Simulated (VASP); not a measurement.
# free-standing square Ni monolayer, spacing 2.48 A: magnetic anisotropy

Wanted: the easy axis and the anisotropy energy.

Calculated with VASP 6.6.1; LDA, DFT+U (Ni d 2 eV), spin-polarised from a ferromagnetic start (one magnetic atom a cell); plane waves and PAW (Ni), in the first sound run; inputs show where later runs differ.

## Step 1: Set-up

The cell holds 1 atom: 1 Ni. Its edges and angles: a = 2.480 Å, b = 2.480 Å, c = 14.000 Å, α = 90.0°, β = 90.0°, γ = 90.0°. model lattice. Vacuum lies along c.

As a file:

```cif
data_structure
_symmetry_space_group_name_H-M 'P 1'
_symmetry_Int_Tables_number 1
_cell_length_a 2.4800
_cell_length_b 2.4800
_cell_length_c 14.0000
_cell_angle_alpha 90.000
_cell_angle_beta 90.000
_cell_angle_gamma 90.000
_cell_volume 86.11
loop_
_atom_site_label
_atom_site_type_symbol
_atom_site_fract_x
_atom_site_fract_y
_atom_site_fract_z
_atom_site_occupancy
Ni1 Ni 0.00000 0.00000 0.50000 1
```

## Step 2: Collinear ground state

The anisotropy comes from spin-orbit coupling, which is added later on top of this collinear state; its density is saved here.

File INCAR:

```
SYSTEM = Ni
PREC = Normal
ENCUT = 350
EDIFF = 1E-07
NELM = 150
ISMEAR = 1
SIGMA = 0.05
LREAL = .FALSE.
ALGO = Normal
GGA = CA
NBANDS = 11
ISPIN = 2
MAGMOM = 1
LDAU = .TRUE.
LDAUTYPE = 2
LDAUL = 2
LDAUU = 2
LDAUJ = 0
LDAUPRINT = 1
LASPH = .TRUE.
LMAXMIX = 4
LORBIT = 11
LWAVE = .FALSE.
LCHARG = .TRUE.
KPAR = 4
AMIX = 0.2
BMIX = 1E-04
AMIX_MAG = 0.8
BMIX_MAG = 1E-04
```

File POSCAR:

```
Ni
1.0
    2.4800000000      0.0000000000      0.0000000000
    0.0000000000      2.4800000000      0.0000000000
    0.0000000000      0.0000000000     14.0000000000
Ni
1
Direct
    0.0000000000      0.0000000000      0.5000000000
```

File KPOINTS:

```
Automatic mesh
0
Gamma
13 13 1
0 0 0
```

The projector-augmented-wave data sets are Ni (LDA family, release 64).

Started as:

```sh
> mpirun -np 4 vasp_std
```

The program printed:

```text
[banner, memory and clock lines left out]
running    4 mpi-ranks, on    1 nodes
 distrk:  each k-point on    1 cores,    4 groups
 distr:  one band on    1 cores,    1 groups

 POSCAR found type information on POSCAR Ni
 POSCAR found :  1 types and       1 ions
 LDA part: xc-table for (Slater(with rela. corr.)+CA(PZ))
 , standard interpolation
 POSCAR, INCAR and KPOINTS ok, starting setup
 FFT: planning ... GRIDC
 FFT: planning ... GRID_SOFT
 FFT: planning ... GRID
 WAVECAR not read
 entering main loop
       N       E                     dE             d eps       ncg     rms          rms(c)
DAV:   1     0.383341201798E+02    0.38334E+02   -0.31062E+03  1232   0.511E+02
DAV:   2    -0.218403662067E+01   -0.40518E+02   -0.39156E+02  1340   0.149E+02
DAV:   3    -0.326246757825E+01   -0.10784E+01   -0.10750E+01  1393   0.277E+01
DAV:   4    -0.327321392773E+01   -0.10746E-01   -0.10745E-01  1603   0.309E+00
DAV:   5    -0.327338832032E+01   -0.17439E-03   -0.17439E-03  1419   0.264E-01    0.586E+00
DAV:   6    -0.301216499220E+01    0.26122E+00   -0.26919E+00  1445   0.204E+01    0.260E+00
DAV:   7    -0.301654773517E+01   -0.43827E-02   -0.90515E-02  1468   0.335E+00    0.203E+00
DAV:   8    -0.301428989887E+01    0.22578E-02   -0.66267E-02  1356   0.292E+00    0.125E+00
DAV:   9    -0.301398927819E+01    0.30062E-03   -0.19658E-02  1346   0.174E+00    0.656E-01
DAV:  10    -0.301780132077E+01   -0.38120E-02   -0.33839E-03  1399   0.880E-01    0.284E-01
DAV:  11    -0.301780596304E+01   -0.46423E-05   -0.24990E-03  1301   0.666E-01    0.848E-02
DAV:  12    -0.301785336607E+01   -0.47403E-04   -0.21287E-04  1334   0.171E-01    0.551E-02
DAV:  13    -0.301792901795E+01   -0.75652E-04   -0.10748E-04  1341   0.114E-01    0.209E-02
DAV:  14    -0.301794465490E+01   -0.15637E-04   -0.35814E-05  1417   0.668E-02    0.107E-02
DAV:  15    -0.301794959417E+01   -0.49393E-05   -0.41794E-06  1421   0.170E-02    0.849E-03
DAV:  16    -0.301794974381E+01   -0.14963E-06   -0.17075E-07  1136   0.275E-03    0.770E-03
DAV:  17    -0.301795206743E+01   -0.23236E-05   -0.17043E-06  1335   0.122E-02    0.775E-03
DAV:  18    -0.301795867995E+01   -0.66125E-05   -0.19610E-05  1339   0.348E-02    0.895E-03
DAV:  19    -0.301796494572E+01   -0.62658E-05   -0.22650E-05  1340   0.360E-02    0.115E-02
DAV:  20    -0.301796664012E+01   -0.16944E-05   -0.41025E-07  1208   0.453E-03    0.789E-03
DAV:  21    -0.301796139552E+01    0.52446E-05   -0.89759E-06  1288   0.228E-02    0.810E-03
DAV:  22    -0.301791465691E+01    0.46739E-04   -0.24032E-04  1296   0.115E-01    0.344E-02
DAV:  23    -0.301795011429E+01   -0.35457E-04   -0.62682E-05  1300   0.623E-02    0.143E-02
DAV:  24    -0.301796065227E+01   -0.10538E-04   -0.10473E-04  1287   0.757E-02    0.192E-02
DAV:  25    -0.301797161096E+01   -0.10959E-04   -0.20581E-05  1339   0.337E-02    0.180E-02
DAV:  26    -0.301797439635E+01   -0.27854E-05   -0.67952E-07  1244   0.590E-03    0.154E-02
DAV:  27    -0.301798117945E+01   -0.67831E-05   -0.14671E-05  1303   0.275E-02    0.209E-02
DAV:  28    -0.301798262769E+01   -0.14482E-05   -0.50026E-07  1163   0.505E-03    0.206E-02
DAV:  29    -0.301797944043E+01    0.31873E-05   -0.21094E-06  1202   0.111E-02    0.193E-02
DAV:  30    -0.301796737360E+01    0.12067E-04   -0.31187E-05  1284   0.407E-02    0.190E-02
[...]
DAV:  42    -0.301794811597E+01    0.25155E-05   -0.15419E-06  1208   0.944E-03    0.219E-02
DAV:  43    -0.301794692747E+01    0.11885E-05   -0.37322E-07  1097   0.444E-03    0.229E-02
DAV:  44    -0.301794808953E+01   -0.11621E-05   -0.28026E-07  1042   0.418E-03    0.218E-02
DAV:  45    -0.301795083460E+01   -0.27451E-05   -0.21371E-06  1237   0.106E-02    0.195E-02
DAV:  46    -0.301795419776E+01   -0.33632E-05   -0.41979E-06  1339   0.148E-02    0.170E-02
DAV:  47    -0.301795727403E+01   -0.30763E-05   -0.41323E-06  1292   0.146E-02    0.151E-02
DAV:  48    -0.301796128164E+01   -0.40076E-05   -0.86402E-06  1353   0.213E-02    0.144E-02
DAV:  49    -0.301796440481E+01   -0.31232E-05   -0.40963E-06  1309   0.145E-02    0.144E-02
DAV:  50    -0.301796417873E+01    0.22608E-06   -0.14230E-07  1064   0.328E-03    0.137E-02
DAV:  51    -0.301796395711E+01    0.22163E-06   -0.26353E-08  1036   0.983E-04    0.138E-02
DAV:  52    -0.301796430646E+01   -0.34935E-06   -0.53783E-08   931   0.196E-03    0.140E-02
DAV:  53    -0.301796423114E+01    0.75321E-07   -0.23620E-09   790   0.426E-04
   1 F= -.30179642E+01 E0= -.30180684E+01  d E =0.312579E-03  mag=     1.0397
```

The job ended after 12 s (4 MPI ranks of Intel Xeon Platinum 8259CL at 2.50GHz (Skylake/Cascade Lake), shared host; peak memory 0.53 GiB).

The logs omit lines about the potential files and the build; timing stands in the text.

OUTCAR, selected parts (step 2):

```text
ion  position               nearest neighbor table
   1  0.000  0.000  0.500-

  LATTYP: Found a simple tetragonal cell.
 ALAT       =     2.4800000000
 C/A-ratio  =     5.6451612903

 Subroutine GETGRP returns: Found 16 space group operations
 (whereof 16 operations were pure point group operations)

The static configuration has the point symmetry D_4h.

 Found     28 irreducible k-points:

   k-points           NKPTS =     28   k-points in BZ     NKDIM =     28   number of bands    NBANDS=     11

   dimension x,y,z NGX =    12 NGY =   12 NGZ =   64
   dimension x,y,z NGXF=    24 NGYF=   24 NGZF=  128

   ENCUT  =  350.0 eV  25.72 Ry    5.07 a.u.   3.78  3.78 21.36*2*pi/ulx,y,z

   NELECT =      10.0000    total number of electrons

 k-points in reciprocal lattice and weights: Automatic mesh
   0.00000000  0.00000000  0.00000000       0.006
   0.07692308  0.00000000  0.00000000       0.024
   0.15384615  0.00000000  0.00000000       0.024
   0.23076923  0.00000000  0.00000000       0.024
   0.30769231  0.00000000  0.00000000       0.024
   0.38461538  0.00000000  0.00000000       0.024
   0.46153846  0.00000000  0.00000000       0.024
   0.07692308  0.07692308  0.00000000       0.024
   0.15384615  0.07692308  0.00000000       0.047
[...]
0.46153846  0.38461538  0.00000000       0.047
   0.46153846  0.46153846  0.00000000       0.024

atom =   1  type =  1  l = 2

 onsite density matrix

spin component  1

  0.9403 -0.0000  0.0000  0.0000  0.0000
 -0.0000  0.9438 -0.0000  0.0000  0.0000
  0.0000 -0.0000  0.9475 -0.0000 -0.0000
  0.0000  0.0000 -0.0000  0.9438 -0.0000
  0.0000  0.0000 -0.0000 -0.0000  0.9161

spin component  2

  0.4359  0.0000  0.0000  0.0000  0.0000
  0.0000  0.7241 -0.0000  0.0000 -0.0000
  0.0000 -0.0000  0.9402 -0.0000 -0.0000
  0.0000  0.0000 -0.0000  0.7241  0.0000
  0.0000 -0.0000 -0.0000  0.0000  0.8274

 occupancies and eigenvectors

  o =  0.4359  v =  0.0000  0.0000  0.0000  0.0000  0.0000  1.0000  0.0000  0.0000  0.0000  0.0000      0.0000  0.0000  0.0000  0.0000  0.0000  0.0000  0.0000  0.0000  0.0000  0.0000
  o =  0.7241  v =  0.0000  0.0000  0.0000  0.0000  0.0000  0.0000 -0.9981 -0.0000 -0.0616  0.0000      0.0000  0.0000  0.0000  0.0000  0.0000  0.0000  0.0000  0.0000  0.0000  0.0000
  o =  0.7241  v =  0.0000  0.0000  0.0000  0.0000  0.0000  0.0000 -0.0616 -0.0000  0.9981  0.0000      0.0000  0.0000  0.0000  0.0000  0.0000  0.0000  0.0000  0.0000  0.0000  0.0000
  o =  0.8274  v =  0.0000  0.0000  0.0000  0.0000  0.0000  0.0000  0.0000  0.0000  0.0000  1.0000      0.0000  0.0000  0.0000  0.0000  0.0000  0.0000  0.0000  0.0000  0.0000  0.0000
  o =  0.9161  v =  0.0000  0.0000  0.0000 -0.0000  1.0000  0.0000  0.0000  0.0000  0.0000  0.0000      0.0000  0.0000  0.0000  0.0000  0.0000  0.0000  0.0000  0.0000  0.0000  0.0000
  o =  0.9402  v =  0.0000  0.0000  0.0000  0.0000  0.0000  0.0000 -0.0000  1.0000  0.0000 -0.0000      0.0000  0.0000  0.0000  0.0000  0.0000  0.0000  0.0000  0.0000  0.0000  0.0000
  o =  0.9403  v =  1.0000  0.0000  0.0000  0.0000  0.0000  0.0000  0.0000  0.0000  0.0000  0.0000      0.0000  0.0000  0.0000  0.0000  0.0000  0.0000  0.0000  0.0000  0.0000  0.0000
  o =  0.9438  v =  0.0000 -0.9993  0.0000 -0.0375  0.0000  0.0000  0.0000  0.0000  0.0000  0.0000      0.0000  0.0000  0.0000  0.0000  0.0000  0.0000  0.0000  0.0000  0.0000  0.0000
  o =  0.9438  v =  0.0000 -0.0375  0.0000  0.9993  0.0000  0.0000  0.0000  0.0000  0.0000  0.0000      0.0000  0.0000  0.0000  0.0000  0.0000  0.0000  0.0000  0.0000  0.0000  0.0000
  o =  0.9475  v =  0.0000  0.0000  1.0000 -0.0000 -0.0000  0.0000  0.0000  0.0000  0.0000  0.0000      0.0000  0.0000  0.0000  0.0000  0.0000  0.0000  0.0000  0.0000  0.0000  0.0000

 average (electrostatic) potential at core
       1 -93.9120

 E-fermi :  -3.6530

 spin component 1
 k-point     1 :       0.0000    0.0000    0.0000
  band No.  band energies     occupation
    ...
      2      -7.1838      1.00000
      3      -5.4508      1.00000
      4      -5.3314      1.00000
      5      -4.9765      1.00000
      6      -4.9765      1.00000
      7      -2.1814      0.00000
      8       1.4757      0.00000
      9       2.6173      0.00000
     10       2.9379      0.00000
     11       5.9577      0.00000

 k-point     2 :       0.0769    0.0000    0.0000
  band No.  band energies     occupation
    ...
      2      -7.1276      1.00000
      3      -5.4167      1.00000
      4      -5.3732      1.00000
      5      -5.0962      1.00000
      6      -4.9705      1.00000
      7      -1.9635      0.00000
      8       1.6150      0.00000
      9       2.7680      0.00000
     10       3.0760      0.00000
     11       6.1092      0.00000

 k-point     3 :       0.1538    0.0000    0.0000
  band No.  band energies     occupation
    ...
      2      -6.9285      1.00000
      3      -5.4872      1.00000
      4      -5.3776      1.00000
      5      -5.3185      1.00000
      6      -4.9540      1.00000
      7      -1.3771      0.00000
      8       2.0333      0.00000
      9       3.2176      0.00000
     10       3.4905      0.00000
     11       6.5606      0.00000

 k-point     4 :       0.2308    0.0000    0.0000
  band No.  band energies     occupation
    ...
      2      -6.4234      1.00000
      3      -5.7005      1.00000
      4      -5.6444      1.00000
      5      -5.1643      1.00000
      6      -4.9308      1.00000
      7      -0.5154      0.00000
      8       2.7304      0.00000
      9       3.9588      0.00000
     10       4.1801      0.00000
     11       7.3019      0.00000

 k-point     5 :       0.3077    0.0000    0.0000
  band No.  band energies     occupation
    ...
      2      -5.9890      1.00000
      3      -5.8068      1.00000
      4      -5.5240      1.00000
      5      -4.9060      1.00000
      6      -4.8948      1.00000
      7       0.5765      0.00000
      8       3.6839      0.00000
      9       4.8940      0.00000
     10       4.9800      0.00000
     11       5.3921      0.00000

 k-point     6 :       0.3846    0.0000    0.0000
  band No.  band energies     occupation
    ...
      2      -6.2015      1.00000
      3      -5.9386      1.00000
      4      -5.0382      1.00000
      5      -4.8855      1.00000
      6      -3.8753      1.00000
      7       1.8644      0.00000
      8       2.5786      0.00000
      9       5.0297      0.00000
     10       6.2273      0.00000
     11       6.4662      0.00000

  Total       -3.2027915     -3.2027915     -0.0104618     -0.0000000     -0.0000000      0.0000000
  in kB      -59.5947303    -59.5947303     -0.1946645     -0.0000000     -0.0000000      0.0000000
  external PRESSURE =     -39.7947084 kB  Pullay stress =       0.0000000 kB

  energy-cutoff  :      350.00
  volume of cell :       86.11
      direct lattice vectors                 reciprocal lattice vectors
     2.480000000  0.000000000  0.000000000     0.403225806  0.000000000  0.000000000
     0.000000000  2.480000000  0.000000000     0.000000000  0.403225806  0.000000000
     0.000000000  0.000000000 14.000000000     0.000000000  0.000000000  0.071428571

 POSITION                                       TOTAL-FORCE (eV/Angst)
 -----------------------------------------------------------------------------------
      0.00000      0.00000      7.00000         0.000000      0.000000      0.000000
 -----------------------------------------------------------------------------------
    total drift:                                0.000000      0.000000      0.000000

  FREE ENERGIE OF THE ION-ELECTRON SYSTEM (eV)
  ---------------------------------------------------
  free  energy   TOTEN  =        -3.0179642311 eV

  energy  without entropy=       -3.0182768102  energy(sigma->0) =       -3.01806842

 total charge
# of ion       s       p       d       tot
------------------------------------------
    1        0.455   0.184   8.324   8.963

 magnetization (x)
# of ion       s       p       d       tot
------------------------------------------
    1        0.019  -0.004   1.040   1.054

[... 6 further parts left out ...]
```

The cell holds one magnetic atom, so no antiferromagnetic order fits into it. A U on the itinerant d states of such a compound is hard to justify; it moves the bands at the Fermi level and favours large moments.

This step gave:

```
electronic cycles                                 : 53
electrons                                         : 10
free energy (TOTEN)                               : -3.018 eV
energy at zero smearing                           : -3.018 eV
Fermi energy                                      : -3.653 eV
moment of the cell, from the last line of the log : 1.040 μB
labelled metallic, from the levels on this mesh   : yes
```

Spin moment in the PAW sphere by atom:

| atom | spin moment in the PAW sphere (μB) |
| --- | --- |
| Ni1 | 1.05 |

Spin density in the ca plane at fractional y = 0.000, with atoms of Ni within 0.2 Å of it.

Values in units of 1e-1 e/Å³, 5 rows by 16 columns, each cell a mean:
```
0.0 0.0 0.0 0.0 0.0 0.0 0.0 3.3 5.8 0.0 0.0 0.0 0.0 0.0 0.0 0.0
0.0 0.0 0.0 0.0 0.0 0.0 0.0 0.3 0.4 0.0 0.0 0.0 0.0 0.0 0.0 0.0
0.0 0.0 0.0 0.0 0.0 0.0 0.0 0.0 0.0 0.0 0.0 0.0 0.0 0.0 0.0 0.0
0.0 0.0 0.0 0.0 0.0 0.0 0.0 1.0 1.6 0.0 0.0 0.0 0.0 0.0 0.0 0.0
0.0 0.0 0.0 0.0 0.0 0.0 0.0 4.5 8.3 0.0 0.0 0.0 0.0 0.0 0.0 0.0
```
Columns run along c (14.0 Å), rows up along a (2.5 Å). Atoms in or near the plane, at fractional coordinates: Ni at (0.50, 0.00).

Valence density in the ca plane at fractional y = 0.000, with atoms of Ni within 0.2 Å of it. It is the smooth field of the valence electrons, not physical close to the nuclei.

Values in units of 1e0 e/Å³, 5 rows by 16 columns, each cell a mean:
```
0.0 0.0 0.0 0.0 0.0 0.0 0.1 3.0 4.8 0.2 0.0 0.0 0.0 0.0 0.0 0.0
0.0 0.0 0.0 0.0 0.0 0.0 0.1 0.5 0.7 0.1 0.0 0.0 0.0 0.0 0.0 0.0
0.0 0.0 0.0 0.0 0.0 0.0 0.0 0.2 0.3 0.1 0.0 0.0 0.0 0.0 0.0 0.0
0.0 0.0 0.0 0.0 0.0 0.0 0.1 1.1 1.7 0.1 0.0 0.0 0.0 0.0 0.0 0.0
0.0 0.0 0.0 0.0 0.0 0.0 0.1 4.4 7.0 0.2 0.0 0.0 0.0 0.0 0.0 0.0
```
Columns run along c (14.0 Å), rows up along a (2.5 Å). Atoms in or near the plane, at fractional coordinates: Ni at (0.50, 0.00).

[end of part 1 of 2]

[Lines on the potential files, build, host, timing and source positions are cut from VASP's logs without a mark.]

[Logs are printed without paths, hosts, clocks, repeated set-up lines and the standing remarks that a program may print on its own settings, such as how far it seeks lower states.]

[Hosts, paths, dates, database ids (printed as entryN), source tags and the programs' standing remarks are cut or masked in the printed files.]

[Runs that stopped without an error message from VASP are left out.]

[In band tables of VASP the shares of atoms and orbitals are scaled to a sum of 1 inside the atoms' spheres.]
